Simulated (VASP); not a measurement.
Level of theory: PBE GGA, VASP's PBE PAW potentials (set 64) (plane waves; VASP 6.6.1).

The input files of a VASP run:

KPOINTS:
```
Automatic mesh
0
Gamma
1 1 1
0 0 0
```

INCAR:
```
! general
SYSTEM  = Al32As31C
PREC    = Normal
ENCUT   = 400
LREAL   = Auto   ! projection in real space or not
LASPH   = .True.   ! aspherical one-centre terms
ISYM    = 0
NELECT  = 254.0

! electronic loop
EDIFF   = 1E-5
NELM    = 100
NELMIN  = 4
ALGO    = Fast   ! Davidson, then RMM-DIIS
LMAXMIX = 4

! smearing
ISMEAR  = 0   ! Gaussian
SIGMA   = 0.05

! functional
GGA     = PE   ! PBE

! ions
IBRION  = 2
NSW     = 60   ! most ionic steps
ISIF    = 2   ! forces and stress, cell fixed
EDIFFG  = -0.03   ! ionic stop

! output
LWAVE   = .True.
LCHARG  = .False.
```

### POSCAR
```
Al32As31C
1
   11.4648462108     0.0000000000     0.0000000000
    0.0000000000    11.4648462108    -0.0000000000
   -0.0000000000    -0.0000000000    11.4648462108
Al As C
32 31 1
Direct
  0.5000000000   0.0000000000   0.0000000000
  0.7500000000   0.2500000000   0.0000000000
  0.7500000000   0.0000000000   0.2500000000
  0.0000000000   0.0000000000   0.0000000000
  0.2500000000   0.2500000000   0.0000000000
  0.5000000000   0.5000000000   0.0000000000
  0.7500000000   0.7500000000   0.0000000000
  0.2500000000   0.0000000000   0.2500000000
  0.5017880000   0.2543440000   0.2512080000
  0.7456240000   0.4962210000   0.2506030000
  0.5000000000   0.0000000000   0.5000000000
  0.7462440000   0.2480760000   0.4963400000
  0.7500000000   0.0000000000   0.7500000000
  0.0000000000   0.5000000000   0.0000000000
  0.2500000000   0.7500000000   0.0000000000
  0.0000000000   0.2500000000   0.2500000000
  0.2500000000   0.5000000000   0.2500000000
  0.5000000000   0.7500000000   0.2500000000
  0.0000000000   0.0000000000   0.5000000000
  0.2500000000   0.2500000000   0.5000000000
  0.4981530000   0.5003520000   0.4965920000
  0.7500000000   0.7500000000   0.5000000000
  0.2500000000   0.0000000000   0.7500000000
  0.5000000000   0.2500000000   0.7500000000
  0.7500000000   0.5000000000   0.7500000000
  0.0000000000   0.7500000000   0.2500000000
  0.0000000000   0.5000000000   0.5000000000
  0.2500000000   0.7500000000   0.5000000000
  0.0000000000   0.2500000000   0.7500000000
  0.2500000000   0.5000000000   0.7500000000
  0.5000000000   0.7500000000   0.7500000000
  0.0000000000   0.7500000000   0.7500000000
  0.6250000000   0.1250000000   0.1250000000
  0.8750000000   0.3750000000   0.1250000000
  0.8750000000   0.1250000000   0.3750000000
  0.1250000000   0.1250000000   0.1250000000
  0.3750000000   0.3750000000   0.1250000000
  0.6250000000   0.6250000000   0.1250000000
  0.8750000000   0.8750000000   0.1250000000
  0.3750000000   0.1250000000   0.3750000000
  0.8750000000   0.6250000000   0.3750000000
  0.6250000000   0.1250000000   0.6250000000
  0.8750000000   0.3750000000   0.6250000000
  0.8750000000   0.1250000000   0.8750000000
  0.1250000000   0.6250000000   0.1250000000
  0.3750000000   0.8750000000   0.1250000000
  0.1250000000   0.3750000000   0.3750000000
  0.3750000000   0.6250000000   0.3750000000
  0.6250000000   0.8750000000   0.3750000000
  0.1250000000   0.1250000000   0.6250000000
  0.3750000000   0.3750000000   0.6250000000
  0.6250000000   0.6250000000   0.6250000000
  0.8750000000   0.8750000000   0.6250000000
  0.3750000000   0.1250000000   0.8750000000
  0.6250000000   0.3750000000   0.8750000000
  0.8750000000   0.6250000000   0.8750000000
  0.1250000000   0.8750000000   0.3750000000
  0.1250000000   0.6250000000   0.6250000000
  0.3750000000   0.8750000000   0.6250000000
  0.1250000000   0.3750000000   0.8750000000
  0.3750000000   0.6250000000   0.8750000000
  0.6250000000   0.8750000000   0.8750000000
  0.1250000000   0.8750000000   0.8750000000
  0.6207450000   0.3718160000   0.3762840000
```

POTCAR, in this order: Al As C (PBE.64 set). Program: vasp_gam.

What VASP printed:

### OSZICAR
```
...
RMM:   4    -0.301829020398E+03    0.62025E-02   -0.43446E-02   332   0.241E-01    0.182E-01
RMM:   5    -0.301834754543E+03   -0.57341E-02   -0.36488E-02   350   0.222E-01    0.403E-01
RMM:   6    -0.301828482552E+03    0.62720E-02   -0.54861E-02   375   0.186E-01    0.119E-01
RMM:   7    -0.301828152083E+03    0.33047E-03   -0.10200E-03   316   0.564E-02    0.632E-02
RMM:   8    -0.301828092751E+03    0.59333E-04   -0.18411E-03   315   0.424E-02    0.264E-02
RMM:   9    -0.301828062504E+03    0.30246E-04   -0.15856E-04   262   0.178E-02    0.710E-03
RMM:  10    -0.301828067552E+03   -0.50474E-05   -0.61919E-05   213   0.998E-03
   4 F= -.30182807E+03 E0= -.30179293E+03  d E =-.191784E+01
       N       E                     dE             d eps       ncg     rms          rms(c)
DAV:   1    -0.301837194040E+03   -0.91315E-02   -0.21575E-01   352   0.938E-01    0.165E-01
RMM:   2    -0.301840395128E+03   -0.32011E-02   -0.34063E-02   322   0.319E-01    0.146E-01
RMM:   3    -0.301840443056E+03   -0.47928E-04   -0.50541E-03   338   0.129E-01    0.142E-01
RMM:   4    -0.301840204017E+03    0.23904E-03   -0.71946E-03   327   0.914E-02    0.804E-02
RMM:   5    -0.301840358324E+03   -0.15431E-03   -0.99729E-04   327   0.514E-02    0.107E-01
RMM:   6    -0.301839886214E+03    0.47211E-03   -0.35187E-03   352   0.496E-02    0.294E-02
RMM:   7    -0.301839878057E+03    0.81575E-05   -0.73096E-05   275   0.170E-02
   5 F= -.30183988E+03 E0= -.30180493E+03  d E =-.192965E+01
       N       E                     dE             d eps       ncg     rms          rms(c)
DAV:   1    -0.302034424818E+03   -0.19454E+00   -0.19501E+01   320   0.907E+00    0.120E+00
RMM:   2    -0.302123119300E+03   -0.88694E-01   -0.10757E+00   320   0.194E+00    0.614E-01
RMM:   3    -0.302127536548E+03   -0.44172E-02   -0.14232E-01   325   0.785E-01    0.474E-01
RMM:   4    -0.302123209723E+03    0.43268E-02   -0.43867E-02   321   0.364E-01    0.138E-01
RMM:   5    -0.302123360417E+03   -0.15069E-03   -0.57301E-03   334   0.165E-01    0.116E-01
RMM:   6    -0.302123544422E+03   -0.18401E-03   -0.55570E-03   329   0.988E-02    0.975E-02
RMM:   7    -0.302123326680E+03    0.21774E-03   -0.33614E-03   326   0.705E-02    0.465E-02
RMM:   8    -0.302123296637E+03    0.30043E-04   -0.25041E-04   311   0.335E-02    0.328E-02
RMM:   9    -0.302123256304E+03    0.40333E-04   -0.23588E-04   282   0.189E-02    0.762E-03
RMM:  10    -0.302123259551E+03   -0.32470E-05   -0.30102E-05   220   0.992E-03
   6 F= -.30212326E+03 E0= -.30208727E+03  d E =-.283381E+00
       N       E                     dE             d eps       ncg     rms          rms(c)
DAV:   1    -0.302132897094E+03   -0.96408E-02   -0.23141E+00   352   0.315E+00    0.395E-01
RMM:   2    -0.302143834321E+03   -0.10937E-01   -0.13406E-01   320   0.677E-01    0.229E-01
RMM:   3    -0.302144123387E+03   -0.28907E-03   -0.16870E-02   323   0.272E-01    0.172E-01
RMM:   4    -0.302143507263E+03    0.61612E-03   -0.61375E-03   320   0.133E-01    0.510E-02
RMM:   5    -0.302143519674E+03   -0.12412E-04   -0.76348E-04   338   0.599E-02    0.452E-02
RMM:   6    -0.302143525957E+03   -0.62824E-05   -0.71354E-04   313   0.358E-02    0.348E-02
RMM:   7    -0.302143499034E+03    0.26923E-04   -0.32956E-04   285   0.243E-02    0.149E-02
RMM:   8    -0.302143499166E+03   -0.13199E-06   -0.34100E-05   233   0.119E-02
   7 F= -.30214350E+03 E0= -.30210745E+03  d E =-.303621E+00
       N       E                     dE             d eps       ncg     rms          rms(c)
DAV:   1    -0.302226407232E+03   -0.82908E-01   -0.10087E+01   336   0.611E+00    0.104E+00
RMM:   2    -0.302275720377E+03   -0.49313E-01   -0.65683E-01   320   0.145E+00    0.392E-01
RMM:   3    -0.302281112227E+03   -0.53918E-02   -0.98979E-02   322   0.600E-01    0.287E-01
RMM:   4    -0.302281013481E+03    0.98746E-04   -0.18071E-02   322   0.260E-01    0.127E-01
RMM:   5    -0.302281357947E+03   -0.34447E-03   -0.41244E-03   334   0.128E-01    0.697E-02
RMM:   6    -0.302281438179E+03   -0.80231E-04   -0.84850E-04   338   0.607E-02    0.301E-02
RMM:   7    -0.302281458017E+03   -0.19838E-04   -0.21306E-04   320   0.322E-02    0.138E-02
RMM:   8    -0.302281463194E+03   -0.51771E-05   -0.58305E-05   253   0.160E-02
   8 F= -.30228146E+03 E0= -.30224405E+03  d E =-.137964E+00
       N       E                     dE             d eps       ncg     rms          rms(c)
DAV:   1    -0.302281864650E+03   -0.40663E-03   -0.59139E-02   376   0.468E-01    0.741E-02
RMM:   2    -0.302282160234E+03   -0.29558E-03   -0.39347E-03   320   0.112E-01    0.304E-02
RMM:   3    -0.302282189981E+03   -0.29747E-04   -0.59610E-04   321   0.466E-02    0.212E-02
RMM:   4    -0.302282189580E+03    0.40060E-06   -0.11549E-04   307   0.206E-02    0.961E-03
RMM:   5    -0.302282191585E+03   -0.20056E-05   -0.24054E-05   213   0.100E-02
   9 F= -.30228219E+03 E0= -.30224470E+03  d E =-.138692E+00
       N       E                     dE             d eps       ncg     rms          rms(c)
DAV:   1    -0.302299100760E+03   -0.16911E-01   -0.98309E-01   320   0.217E+00    0.290E-01
RMM:   2    -0.302302183925E+03   -0.30832E-02   -0.46929E-02   320   0.415E-01    0.144E-01
RMM:   3    -0.302302550318E+03   -0.36639E-03   -0.79950E-03   332   0.177E-01    0.943E-02
RMM:   4    -0.302302474830E+03    0.75488E-04   -0.12829E-03   320   0.814E-02    0.363E-02
RMM:   5    -0.302302514619E+03   -0.39789E-04   -0.37117E-04   326   0.445E-02    0.208E-02
RMM:   6    -0.302302516916E+03   -0.22974E-05   -0.13186E-04   322   0.237E-02    0.106E-02
RMM:   7    -0.302302519323E+03   -0.24071E-05   -0.32745E-05   222   0.137E-02
  10 F= -.30230252E+03 E0= -.30226427E+03  d E =-.203277E-01
       N       E                     dE             d eps       ncg     rms          rms(c)
DAV:   1    -0.302302656744E+03   -0.13983E-03   -0.91744E-03   368   0.206E-01    0.278E-02
RMM:   2    -0.302302682955E+03   -0.26211E-04   -0.41973E-04   320   0.395E-02    0.139E-02
RMM:   3    -0.302302686411E+03   -0.34559E-05   -0.75848E-05   296   0.174E-02    0.924E-03
RMM:   4    -0.302302686024E+03    0.38708E-06   -0.12462E-05   193   0.815E-03
  11 F= -.30230269E+03 E0= -.30226439E+03  d E =-.204944E-01
       N       E                     dE             d eps       ncg     rms          rms(c)
DAV:   1    -0.302305421852E+03   -0.27354E-02   -0.33924E-01   320   0.119E+00    0.170E-01
RMM:   2    -0.302306638289E+03   -0.12164E-02   -0.17281E-02   320   0.248E-01    0.768E-02
RMM:   3    -0.302306729831E+03   -0.91542E-04   -0.25184E-03   323   0.102E-01    0.483E-02
RMM:   4    -0.302306715545E+03    0.14286E-04   -0.48691E-04   322   0.453E-02    0.181E-02
RMM:   5    -0.302306723331E+03   -0.77859E-05   -0.89310E-05   301   0.212E-02
  12 F= -.30230672E+03 E0= -.30226819E+03  d E =-.403731E-02
       N       E                     dE             d eps       ncg     rms          rms(c)
DAV:   1    -0.302306770875E+03   -0.55330E-04   -0.89825E-03   376   0.195E-01    0.287E-02
RMM:   2    -0.302306809130E+03   -0.38255E-04   -0.52595E-04   320   0.438E-02    0.144E-02
RMM:   3    -0.302306812521E+03   -0.33914E-05   -0.81183E-05   283   0.186E-02    0.974E-03
RMM:   4    -0.302306812150E+03    0.37165E-06   -0.15867E-05   199   0.832E-03
  13 F= -.30230681E+03 E0= -.30226827E+03  d E =-.412613E-02
       N       E                     dE             d eps       ncg     rms          rms(c)
DAV:   1    -0.302307337056E+03   -0.52453E-03   -0.55854E-02   336   0.483E-01    0.757E-02
RMM:   2    -0.302307550080E+03   -0.21302E-03   -0.30926E-03   320   0.103E-01    0.292E-02
RMM:   3    -0.302307581261E+03   -0.31182E-04   -0.49864E-04   326   0.435E-02    0.193E-02
RMM:   4    -0.302307582486E+03   -0.12247E-05   -0.79348E-05   303   0.186E-02
  14 F= -.30230758E+03 E0= -.30226902E+03  d E =-.770336E-03
```

OUTCAR:
```
------------------------ aborting loop because EDIFF is reached ----------------------------------------
  FORCE on cell =-STRESS in cart. coord.  units (eV):
  Direction    XX          YY          ZZ          XY          YZ          ZX
  --------------------------------------------------------------------------------------
  Total      -19.0153831    -18.9941186    -19.0006512     -0.0561091     -0.0092168      0.0577476
  in kB      -20.2167324    -20.1941244    -20.2010697     -0.0596539     -0.0097991      0.0613959
  external PRESSURE =     -20.2039755 kB  Pullay stress =       0.0000000 kB
  volume of cell :     1506.97
      direct lattice vectors                 reciprocal lattice vectors
    11.464846211  0.000000000  0.000000000     0.087223150  0.000000000  0.000000000
     0.000000000 11.464846211  0.000000000     0.000000000  0.087223150  0.000000000
     0.000000000  0.000000000 11.464846211     0.000000000  0.000000000  0.087223150
  FREE ENERGIE OF THE ION-ELECTRON SYSTEM (eV)
  ---------------------------------------------------
  free  energy   TOTEN  =      -302.3075824861 eV

  energy  without entropy=     -302.2304576655  energy(sigma->0) =     -302.26902008

 reached required accuracy - stopping structural energy minimisation
```
(Selected blocks of OUTCAR.)

File CONTCAR:
```
Al32As31C
   1.00000000000000
    11.4648462107999993    0.0000000000000000    0.0000000000000000
     0.0000000000000000   11.4648462107999993    0.0000000000000000
     0.0000000000000000    0.0000000000000000   11.4648462107999993
  Al              As              C
    32    31     1
Direct
     0.5010521917850558    0.0028502479665516    0.0027705811886509
     0.7498943194733353    0.2499361739758768    0.0022184411004119
     0.7499480099310546    0.0022310517450550    0.2498307005046538
     0.9998747619469438    0.0000730117151182    0.0000429920434299
     0.2526655902475621    0.2511496536969859    0.0027224914025359
     0.4998475148883109    0.4999777984062651    0.0021507034768741
     0.7488244293711092    0.7470670880556950    0.0027650231214942
     0.2526205670961534    0.0027289183817609    0.2510012361956802
     0.5218525971041411    0.2721978113829672    0.2723480415986279
     0.7270943987567549    0.4773803228680039    0.2722202002382086
     0.4998405170778644    0.0020931983019808    0.4999554129992335
     0.7271087683043861    0.2719894030762334    0.4775782392905425
     0.7488348868381266    0.0026843492266988    0.7471712544031472
     0.9969170848295599    0.4988293422291151    0.0028029201417078
     0.2500045805483133    0.7499232238103649    0.0000477225223039
     0.9975946073289779    0.2500554866844443    0.2500181491174711
     0.2520617910028126    0.5000595773356273    0.2497955078439069
     0.4999484352272907    0.7477826362408825    0.2499747390553478
     0.9969813559625088    0.0028367517556363    0.4988017059785171
     0.2520621056111315    0.2499596236398499    0.4999550694015294
     0.5217489716286708    0.4775671945058740    0.4776035739727101
     0.7498817906657622    0.7475670665117572    0.4999065018041597
     0.2500458742042042    0.0001035581446478    0.7498710228515794
     0.4999460481525596    0.2500659631884412    0.7477439952914168
     0.7498756470886929    0.4999165745350362    0.7474765324144779
     0.9968391722264779    0.7469571418385700    0.2511365725727223
     0.9974031904853157    0.4998511379837129    0.4998781747784213
     0.2525690102783453    0.7471708740866873    0.4988155063315213
     0.9969234615659672    0.2511221875442269    0.7469720293511100
     0.2525365080157898    0.4989532779645445    0.7471967726055686
     0.5010637698325342    0.7471291258851054    0.7470894873340584
     0.9998467148088457    0.7499085230902905    0.7498797761645166
     0.6227810443894819    0.1312663911177216    0.1312832025659735
     0.8684832337046373    0.3769373251562193    0.1312920978971756
     0.8685229444642508    0.1312214760202783    0.3769687963927447
     0.1249632939645701    0.1254540389288603    0.1253906703811243
     0.3810521639586995    0.3729325322754403    0.1311577800022482
     0.6267531389257853    0.6186979994714563    0.1312054239915167
     0.8745367503004655    0.8748560225114601    0.1253110797730080
     0.3809564601100525    0.1310073863022339    0.3729937184886212
     0.8683032694858979    0.6183739666068123    0.3727494901105452
     0.6267550433825211    0.1309774349701180    0.6188735274405220
     0.8683039452141389    0.3725899185262495    0.6184050035970223
     0.8745260630596225    0.1253458493873674    0.8748794297314085
     0.1247383878000331    0.6245990974178641    0.1253058926919058
     0.3753519970572946    0.8750908270920750    0.1253652905630521
     0.1249408307125020    0.3750203311078149    0.3749627065765213
     0.3809321469210622    0.6188810303239541    0.3768390316556829
     0.6249929936568741    0.8749899553009286    0.3749707543258917
     0.1247929286698383    0.1253376615727041    0.6245749561976180
     0.3809175930298060    0.3769324477309788    0.6189091986686810
     0.6226957741118924    0.6186099680029218    0.6185838488953721
     0.8744888569465886    0.8749976306672553    0.6245266283244114
     0.3753318657937319    0.1254389914726942    0.8750641627535519
     0.6249764951428890    0.3750019952982078    0.8749907851191424
     0.8744617761035200    0.6245020746097766    0.8749443345364577
     0.1247620253979701    0.8749403296902356    0.3749440708574584
     0.1248494269777669    0.6245078145760320    0.6244750582418657
     0.3752409948287228    0.8748242134514167    0.6245743237086192
     0.1247685068541003    0.3749649531626130    0.8749458748818758
     0.3752877921945253    0.6245953478899050    0.8748654493779181
     0.6249361947907153    0.8749371966906118    0.8750085321942292
     0.1249698009727131    0.8750173843581391    0.8749647680652759
     0.6244715887927687    0.3748411125356492    0.3749600348960200
```

At this cut-off the stress carries a Pulay error, which pulls relaxed volumes low. The cell is charged, with a uniform compensating background. The supercell is sampled at Γ alone, which is coarse: total energies, pressure and levels can be off, energies of defects by several tenths of an eV.

The cell is a supercell with a defect, built from AlAs (zinc blende): C_As, charge +1. Carbon on an arsenic site is an acceptor, so this charge leaves two holes in the topmost filled levels. The smearing spreads them over three nearly degenerate levels (occupations 1.34, 1.33 and 1.32). The run is not spin-polarised, so no state with unpaired spins was tried.
